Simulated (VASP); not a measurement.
# How biaxial strain in the (111) plane changes GaSb (F-43m)

Strain engineering needs slopes: what does biaxial strain in the (111) plane do to the lattice and the band edges of GaSb?

Calculated with VASP 6.6.1; PBEsol; plane waves and PAW (Ga_d, Sb), in the first sound run; inputs show where later runs differ.

This is a report of a sequence of runs, with most program output left out.

## (1) The starting structure

The structure is cubic, space group F-43m (No. 216). Conventional cell: a = 6.096 Å, b = 6.096 Å, c = 6.096 Å, α = 90.00°, β = 90.00°, γ = 90.00°. Nearest to Ga lie 4 Sb at 2.64 Å. Nearest to Sb lie 4 Ga at 2.64 Å. Farther neighbours are not listed.

As a file:

```cif
data_structure
_symmetry_space_group_name_H-M 'P 1'
_symmetry_Int_Tables_number 1
_cell_length_a 4.3105
_cell_length_b 4.3105
_cell_length_c 4.3105
_cell_angle_alpha 60.000
_cell_angle_beta 60.000
_cell_angle_gamma 60.000
_cell_volume 56.63
loop_
_atom_site_label
_atom_site_type_symbol
_atom_site_fract_x
_atom_site_fract_y
_atom_site_fract_z
_atom_site_occupancy
Ga1 Ga 0.00000 0.00000 0.00000 1
Sb2 Sb 0.25000 0.25000 0.25000 1
```

## (2) Relax the crystal, PBEsol

The series starts from the cell that this level prefers, so that zero strain is near zero stress.

Level: PBEsol; plane waves and PAW (Ga_d, Sb).

INCAR reads:

```
SYSTEM = GaSb
PREC = Accurate
ENCUT = 450
EDIFF = 1E-07
NELM = 120
ISMEAR = 0
SIGMA = 0.02
LREAL = .FALSE.
ALGO = Normal
GGA = PS
NBANDS = 15
LASPH = .TRUE.
LORBIT = 11
LWAVE = .FALSE.
LCHARG = .FALSE.
KPAR = 16
IBRION = 2
NSW = 40
ISIF = 3
EDIFFG = -0.005
POTIM = 0.4
```

POSCAR reads:

```
GaSb
1.0
    0.0000000000      3.0480000000      3.0480000000
    3.0480000000      0.0000000000      3.0480000000
    3.0480000000      3.0480000000      0.0000000000
Ga Sb
1 1
Direct
    0.0000000000      0.0000000000      0.0000000000
    0.2500000000      0.2500000000      0.2500000000
```

KPOINTS reads:

```
Automatic mesh
0
Gamma
9 9 9
0 0 0
```

The projector-augmented-wave data sets are Ga_d and Sb (PBE family, release 64).

Started as:

```sh
mpirun -np 16 vasp_std
```

It took 5.8 s on 16 MPI ranks of Intel Xeon 6975P-C (Granite Rapids), shared host; peak memory 3.1 GiB.

Numbers from this step:

* energy(sigma→0) of the program: -8.1508 eV
* stress, compression positive: 0.00 along [111], 0.00 across it (mean), GPa
* volume: 57.095 Å³
* ionic steps: 2

## (3) Strain along the normal, PBEsol

One member in full: the plane is strained by 1.5 %, and the strain along the normal is moved by secant steps until the normal stress is under 0.012 GPa or five steps are spent; the atoms relax at each step.

This step took 2 runs, each at a new trial strain with the atoms of the one before; the last is shown.

Level: PBEsol; plane waves and PAW (Ga_d, Sb); cell typed or built by script.

Edit INCAR of step 2 so:

```diff
@@ -15,7 +15,7 @@
 LCHARG = .FALSE.
-KPAR = 16
-IBRION = 2
-NSW = 40
-ISIF = 3
-EDIFFG = -0.005
-POTIM = 0.4
+KPAR = 4
+IBRION = 1
+NSW = 25
+ISIF = 2
+EDIFFG = -0.004
+POTIM = 0.3
```

POSCAR reads:

```
GaSb
1.0
   -0.0453907490      3.0567056300      3.0567056300
    3.0567056300     -0.0453907490      3.0567056300
    3.0567056300      3.0567056300     -0.0453907490
Ga Sb
1 1
Direct
    0.9989067729      0.9989067729      0.9989067729
    0.2510932271      0.2510932271      0.2510932271
```

KPOINTS is that of step 2.

Started as:

```sh
mpirun -np 4 vasp_std
```

The job ended after 11 s (4 MPI ranks; peak memory 0.79 GiB; 42 s of CPU time).

Numbers from this step:

| Item | Value |
| --- | --- |
| energy(sigma→0) of the program | -8.1428 eV |
| stress, compression positive | -0.01 along [111], -1.63 across it (mean), GPa |
| ionic steps | 1 |

## (4) Band edges, HSE06

Short lines in KPOINTS_OPT sample the zone centre along and across the axis, for masses, and the other valleys.

Level: HSE06; plane waves and PAW (Ga_d, Sb); cell typed or built by script.

INCAR reads:

```
SYSTEM = GaSb
PREC = Accurate
ENCUT = 450
EDIFF = 1E-06
NELM = 100
ISMEAR = 0
SIGMA = 0.02
LREAL = .FALSE.
ALGO = Normal
LHFCALC = .TRUE.
AEXX = 0.25
GGA = PE
HFSCREEN = 0.2
LASPH = .TRUE.
NBANDS = 14
PRECFOCK = Fast
LWAVE = .FALSE.
LCHARG = .FALSE.
KPAR = 4
```

POSCAR is that of step 3.

KPOINTS reads:

```
Automatic mesh
0
Gamma
4 4 4
0 0 0
```

KPOINTS_OPT reads:

```
Line mode
6
Line-mode
Reciprocal
  0.00000000   0.00000000   0.00000000
  0.02787896   0.02787896   0.02787896

  0.00000000   0.00000000   0.00000000
 -0.01745542   0.01745542  -0.00000000

  0.31000000   0.31000000   0.00000000
  0.50000000   0.50000000   0.00000000

  0.00000000   0.31000000   0.31000000
  0.00000000   0.50000000   0.50000000

  0.45000000   0.45000000   0.45000000
  0.50000000   0.50000000   0.50000000

  0.45000000   0.00000000   0.00000000
  0.50000000   0.00000000   0.00000000

  0.42500000   0.42500000   0.00000000
  0.42463879   0.44932449   0.02432449

  0.50000000   0.50000000   0.50000000
  0.48254458   0.51745542   0.50000000
```

Started as:

```sh
mpirun -np 4 vasp_std
```

Wall time 2 min (4 MPI ranks); peak memory 1.1 GiB.

This run gave:

| Property | Result |
| --- | --- |
| energy(sigma→0) of the program | -8.8032 eV |

## (5) The table

Hybrid runs start from orbitals of a short PBEsol run, not shown.

The other members went through these steps as far as the tables show, with the same cutoff and, step by step, the same mesh; 35 runs are not shown. The session took 1.6 core hours (wall time by ranks) on a shared machine.

```tsv
in-plane strain (%)	strain along the normal (%)	in-plane stress, tension positive (GPa)	energy above the unstrained row (meV/atom)
-2.000	0.974	-2.527	9.018
-1.500	0.723	-1.856	5.041
-1.000	0.468	-1.205	2.247
-0.500	0.225	-0.572	0.584
0	0.000	0.002	0.000
0.500	-0.275	0.533	0.364
1.000	-0.500	1.094	1.732
1.500	-0.728	1.634	4.080
2.000	-0.972	2.139	7.388
```

Slopes at zero strain, from cubics through all rows: strain ratio -0.486, stress over strain 114 GPa.

Band edges at HSE06, counted from the valence-band top at Γ, with one row partly withheld:

```tsv
in-plane strain (%)	gap (eV)	conduction band at Γ (eV)	Δ or X valley along z (eV)	Δ or X valley along x (eV)	L valley along [111] (eV)	L valley along [-111] (eV)	second valence level below the top (eV)	third valence level below the top (eV)
-2.000	1.006	1.062	1.314	1.314	1.423	1.006	0.000	0.288
-1.500	1.040	1.043	1.365	1.365	1.347	1.040	0.000	0.208
-1.000	1.017	1.017	1.411	1.411	1.272	1.073	0.000	0.132
-0.500	0.982	0.982	1.449	1.449	1.199	1.101	0.000	0.063
0	0.940	0.940	1.481	1.481	1.126	1.126	0.000	0.000
0.500	0.835	0.835	1.444	1.444	0.985	1.089	0.066	0.066
1.000	0.735	0.735	1.414	1.414	?	1.057	0.117	0.117
1.500	0.641	0.641	1.386	1.386	0.749	1.031	0.160	0.160
2.000	0.553	0.555	1.358	1.358	0.638	1.009	0.200	0.200
```

Conduction masses, in electron masses:

```tsv
in-plane strain (%)	conduction mass at Γ, along the axis	conduction mass at Γ, across it	L [111] mass, longitudinal	L [111] mass, transverse along [1-10]
-2.000	0.047	0.058	1.659	0.098
-1.500	0.047	0.054	1.625	0.097
-1.000	0.047	0.051	1.632	0.096
-0.500	0.046	0.047	1.625	0.095
0	0.044	0.044	1.602	0.093
0.500	0.043	0.042	1.586	0.092
1.000	0.040	0.039	1.543	0.091
1.500	0.038	0.037	1.496	0.090
2.000	0.036	0.035	1.491	0.089
```

## (6) Fit and prediction

The quantity to fit is the splitting of the L valleys ([111] less [-111]) at HSE06: 0.417, 0.307, 0.200, 0.098, 0.000, -0.103, -0.282, -0.371 eV in the rows shown.

A least-squares parabola through the 8 rows shown, with d the strain along the axis less the strain across it, in %: E = 0.002655 d² + 0.1325 d − 5.50e-4 (eV), r.m.s. residual 6.7e-4 eV.

At d = -1.5 this predicts -0.1933 eV.

## (7) Prediction against calculation

The calculation gives -0.1942 eV, so the prediction is 0.0009 eV too high, within twice the residual of the fit.

The splitting is Ξu times 8/9 of d, with d as a fraction, so the linear term gives Ξu = 14.9 eV.

## (8) Results

| Property | Result |
| --- | --- |
| ratio of normal to in-plane strain | -0.486 |
| biaxial modulus | 114 GPa |
| gap of the unstrained cell, HSE06 | 0.94 eV |
| shear deformation potential Ξu of the L valleys | 14.9 eV |
| error of the predicted row | 0.9 meV |

In words: As a check, the curvature of the energy gives 112 GPa for the same modulus (energy per volume = M × strain²), 2 % from the slope of the stress. At HSE06 the lowest conduction valley is in turn L, Γ from the first row to the last, and the gap runs between 0.55 and 1.04 eV. The gap at PBEsol is under 0.05 eV in some or all rows and is left out; the elastic columns come from such cells and can be uneven. Hole masses are left out throughout, since the top bands are degenerate or cross in many series; of conduction masses, those of the Γ, L and (for Si and Ge under (001) strain) Δ valleys are kept where they change by under an eighth between rows. HSE06 ran on a coarser mesh than the semilocal levels. Spin-orbit coupling is left out at HSE06, so the valence splittings there lack it. Δ or X levels are the lowest on their line, refined by a parabola unless they lie at X; the gap is read from all points sampled and can differ from the lowest valley by some meV, or by tens of meV where strain moves the valence top off Γ. Temperature, zero-point motion and excitons are left out.

[Lines on the potential files, build, host, timing and source positions are cut from VASP's logs without a mark.]

[Logs are printed without paths, hosts, clocks, repeated set-up lines and the standing remarks that a program may print on its own settings, such as how far it seeks lower states.]

[Hosts, paths, dates, database ids (printed as entryN), source tags and the programs' standing remarks are cut or masked in the printed files.]

[In band tables of VASP the shares of atoms and orbitals are scaled to a sum of 1 inside the atoms' spheres.]
